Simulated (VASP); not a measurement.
# Al5Si (Al (0001), 6 layers) in VASP: further runs, part 2 of 2

VASP 6.6.1. Earlier steps stand in the parts before.

## Step 3: Single point, PBEsol

INCAR reads:

```
SYSTEM = Al5Si
PREC = Accurate
ENCUT = 520
EDIFF = 1E-7
ISMEAR = -1
SIGMA = 0.1
LREAL = .False.
LASPH = .True.
NELM = 60
ALGO = Normal
ISIF = 2
LWAVE = .False.
LCHARG = .False.
LDIPOL = .True.
IDIPOL = 3
DIPOL = 0.5 0.5 0.500
GGA = PS
NBANDS = 18
```

KPOINTS reads:

```
regular mesh
0
Gamma
  13 13 1
  0 0 0
```

POSCAR reads:

```
Al5Si
1.0
    2.8454993653      0.0000000000      0.0000000000
   -1.4227496826      2.4642747368      0.0000000000
    0.0000000000      0.0000000000     27.6351000000
Al Si
5 1
Direct
    0.8333333333      0.1666666667      0.2866063369
    0.1666666667      0.8333333333      0.3721625656
    0.1666666667      0.8333333333      0.5425024636
    0.8333333333      0.1666666667      0.6278374288
    0.1666666667      0.8333333333      0.7133936689
    0.8333333333      0.1666666667      0.4574975363
```

Potentials or basis: VASP PAW PBE potentials, release 64 (Al, Si).

Started as:

```
> cat potpaw_PBE.64/Al/POTCAR potpaw_PBE.64/Si/POTCAR > POTCAR
> mpirun -np 1 vasp_std > vasp.out
```

OUTCAR:

```text
SYSTEM = Al5Si
   PREC = Accurate
   ENCUT = 520
   EDIFF = 1E-7
   ISMEAR = -1
   LREAL = .False.
   LASPH = .True.
   NELM = 60
   ISIF = 2
   GGA = PS

 ion  position               nearest neighbor table
   1  0.833  0.167  0.287-   2 2.88   2 2.88   2 2.88
   2  0.167  0.833  0.372-   6 2.87   6 2.87   6 2.87   1 2.88   1 2.88   1 2.88
   3  0.167  0.833  0.543-   6 2.87   6 2.87   6 2.87   4 2.87   4 2.87   4 2.87
   4  0.833  0.167  0.628-   3 2.87   3 2.87   3 2.87   5 2.88   5 2.88   5 2.88
   5  0.167  0.833  0.713-   4 2.88   4 2.88   4 2.88
   6  0.833  0.167  0.457-   3 2.87   3 2.87   3 2.87   2 2.87   2 2.87   2 2.87

  LATTYP: Found a hexagonal cell.
 ALAT       =     2.8454993653
 C/A-ratio  =     9.7118629992

  Lattice vectors:
[... 645 lines left out ...]
  Total       -3.2780918     -3.2780918     -1.2428052     -0.0000000      0.0000000      0.0000000
  in kB      -27.1033541    -27.1033541    -10.2755477     -0.0000000      0.0000000      0.0000000
  external PRESSURE =     -21.4940853 kB  Pullay stress =       0.0000000 kB

 VOLUME and BASIS-vectors are now :
 -----------------------------------------------------------------------------
  energy-cutoff  :      520.00
  volume of cell :      193.78
      direct lattice vectors                 reciprocal lattice vectors
     2.845499365  0.000000000  0.000000000     0.351432164  0.202899455  0.000000000
    -1.422749683  2.464274737  0.000000000     0.000000000  0.405798909  0.000000000
     0.000000000  0.000000000 27.635100000     0.000000000  0.000000000  0.036185865

 POSITION                                       TOTAL-FORCE (eV/Angst)
 -----------------------------------------------------------------------------------
      2.13412      0.41071      7.92039         0.000000     -0.000000     -0.039255
     -0.71137      2.05356     10.28475         0.000000     -0.000000      0.354321
     -0.71137      2.05356     14.99211        -0.000000     -0.000000     -0.174790
      2.13412      0.41071     17.35035         0.000000     -0.000000     -0.041261
     -0.71137      2.05356     19.71471        -0.000000      0.000000      0.002215
      2.13412      0.41071     12.64299         0.000000     -0.000000     -0.101230
 -----------------------------------------------------------------------------------
    total drift:                                0.000000     -0.000000      0.000019

  FREE ENERGIE OF THE ION-ELECTRON SYSTEM (eV)
  ---------------------------------------------------
  free  energy   TOTEN  =       -24.9096390221 eV

  energy  without entropy=      -24.8313727158  energy(sigma->0) =      -24.87050587

 vacuum level on the upper side and lower side of the slab         6.180         6.135
```

stdout:

```text
POSCAR found type information on POSCAR AlSi
 POSCAR found :  2 types and       6 ions
 scaLAPACK will be used
 -----------------------------------------------------------------------------
|                                                                             |
|                                                                             |
|     You enforced a specific xc type in the INCAR file but a different       |
|     I HOPE YOU KNOW WHAT YOU ARE DOING!                                     |
|                                                                             |
 -----------------------------------------------------------------------------

 LDA part: xc-table for (Slater+PW92), standard interpolation
 POSCAR, INCAR and KPOINTS ok, starting setup
 FFT: planning ... GRIDC
 FFT: planning ... GRID_SOFT
 FFT: planning ... GRID
 WAVECAR not read
 entering main loop
```

It took 3.4 min on 1 thread of Intel Xeon Platinum 8375C at 2.90GHz (Ice Lake), shared host; peak memory 0.34 GiB.

Results:

```yaml
Free_energy: -24.9096 eV
Largest_force: 0.354 eV/Å
```

Forces in eV/Å, atoms in the order of the input:
```
Al   0.000  0.000 -0.039
Al   0.000  0.000  0.354
Al   0.000  0.000 -0.175
Al   0.000  0.000 -0.041
Al   0.000  0.000  0.002
Si   0.000  0.000 -0.101
```

Caveat: the PAW data sets were made with another functional, which shifts forces and pressure a little.

## Step 4: Single point, PBEsol

INCAR reads:

```
PREC = Accurate
ENCUT = 520
EDIFF = 1E-6
ISMEAR = -1
SIGMA = 0.1
LREAL = False
LASPH = True
NELM = 100
ALGO = Normal
ISIF = 2
LWAVE = False
LCHARG = True
LDIPOL = True
IDIPOL = 3
DIPOL = 0.5 0.5 0.500
GGA = PS
LELF = True
LVHAR = True
LVACPOTAV = True
NBANDS = 18
```

KPOINTS reads:

```
regular mesh
0
Gamma
  13 13 1
```

POSCAR is that of step 3.

Potentials or basis: VASP PAW PBE potentials, release 64 (Al, Si).

Started as:

```
> cat potpaw_PBE.64/Al/POTCAR potpaw_PBE.64/Si/POTCAR > POTCAR
> mpirun -np 1 vasp_std > vasp.out
```

OUTCAR:

```text
PREC = Accurate
   ENCUT = 520
   EDIFF = 1E-6
   ISMEAR = -1
   LREAL = False
   LASPH = True
   NELM = 100
   ISIF = 2
   GGA = PS

 ion  position               nearest neighbor table
   1  0.833  0.167  0.287-   2 2.88   2 2.88   2 2.88
   2  0.167  0.833  0.372-   6 2.87   6 2.87   6 2.87   1 2.88   1 2.88   1 2.88
   3  0.167  0.833  0.543-   6 2.87   6 2.87   6 2.87   4 2.87   4 2.87   4 2.87
   4  0.833  0.167  0.628-   3 2.87   3 2.87   3 2.87   5 2.88   5 2.88   5 2.88
   5  0.167  0.833  0.713-   4 2.88   4 2.88   4 2.88
   6  0.833  0.167  0.457-   3 2.87   3 2.87   3 2.87   2 2.87   2 2.87   2 2.87

  LATTYP: Found a hexagonal cell.
 ALAT       =     2.8454993653
 C/A-ratio  =     9.7118629992

  Lattice vectors:
[... 643 lines left out ...]
  Total       -3.2780945     -3.2780945     -1.2428150     -0.0000000     -0.0000000      0.0000000
  in kB      -27.1033766    -27.1033766    -10.2756285     -0.0000000     -0.0000000      0.0000000
  external PRESSURE =     -21.4941272 kB  Pullay stress =       0.0000000 kB

 VOLUME and BASIS-vectors are now :
 -----------------------------------------------------------------------------
  energy-cutoff  :      520.00
  volume of cell :      193.78
      direct lattice vectors                 reciprocal lattice vectors
     2.845499365  0.000000000  0.000000000     0.351432164  0.202899455  0.000000000
    -1.422749683  2.464274737  0.000000000     0.000000000  0.405798909  0.000000000
     0.000000000  0.000000000 27.635100000     0.000000000  0.000000000  0.036185865

 POSITION                                       TOTAL-FORCE (eV/Angst)
 -----------------------------------------------------------------------------------
      2.13412      0.41071      7.92039         0.000000      0.000000     -0.039252
     -0.71137      2.05356     10.28475         0.000000     -0.000000      0.354321
     -0.71137      2.05356     14.99211         0.000000     -0.000000     -0.174793
      2.13412      0.41071     17.35035         0.000000     -0.000000     -0.041261
     -0.71137      2.05356     19.71471         0.000000     -0.000000      0.002216
      2.13412      0.41071     12.64299        -0.000000      0.000000     -0.101231
 -----------------------------------------------------------------------------------
    total drift:                                0.000000     -0.000000      0.000015

  FREE ENERGIE OF THE ION-ELECTRON SYSTEM (eV)
  ---------------------------------------------------
  free  energy   TOTEN  =       -24.9096389431 eV

  energy  without entropy=      -24.8313725685  energy(sigma->0) =      -24.87050576

 vacuum level on the upper side and lower side of the slab         6.253         6.207
```

OSZICAR:

```text
N       E                     dE             d eps       ncg     rms          rms(c)
DAV:   1     0.430305401934E+02    0.43031E+02   -0.60489E+03   756   0.760E+02
DAV:   2    -0.221481907027E+02   -0.65179E+02   -0.60685E+02  1016   0.123E+02
DAV:   3    -0.254638094863E+02   -0.33156E+01   -0.32204E+01  1036   0.267E+01
[... 17 lines left out ...]
DAV:  21    -0.249096167155E+02   -0.70347E-04   -0.62738E-06   758   0.516E-03    0.786E-04
DAV:  22    -0.249096293789E+02   -0.12663E-04   -0.70455E-07   710   0.195E-03    0.455E-04
DAV:  23    -0.249096360813E+02   -0.67024E-05   -0.39464E-07   660   0.126E-03    0.220E-04
DAV:  24    -0.249096386790E+02   -0.25977E-05   -0.22197E-07   584   0.795E-04    0.105E-04
DAV:  25    -0.249096389431E+02   -0.26404E-06   -0.94834E-09   562   0.286E-04
   1 F= -.24909639E+02 E0= -.24870506E+02  d E =-.782664E-01
```

stdout:

```text
POSCAR found type information on POSCAR AlSi
 POSCAR found :  2 types and       6 ions
 scaLAPACK will be used
 -----------------------------------------------------------------------------
[... 23 lines left out ...]
|     Did not find any points to average over, which means that no vacuum     |
|     field-free region was found. Please increase the size of  your cell     |
|     in the dimension of the dipole correction to obtain accurate            |
|     workfunction values.                                                    |
|                                                                             |
 -----------------------------------------------------------------------------
```

It took 3.3 min on 1 thread of Intel Xeon Platinum 8375C at 2.90GHz (Ice Lake), shared host; peak memory 0.34 GiB.

Results:

```yaml
Free_energy: -24.9096 eV
Largest_force: 0.354 eV/Å
```

Forces in eV/Å, atoms in the order of the input:
```
Al   0.000  0.000 -0.039
Al   0.000  0.000  0.354
Al   0.000  0.000 -0.175
Al   0.000  0.000 -0.041
Al   0.000  0.000  0.002
Si   0.000  0.000 -0.101
```

Caveat: the PAW data sets were made with another functional, which shifts forces and pressure a little.
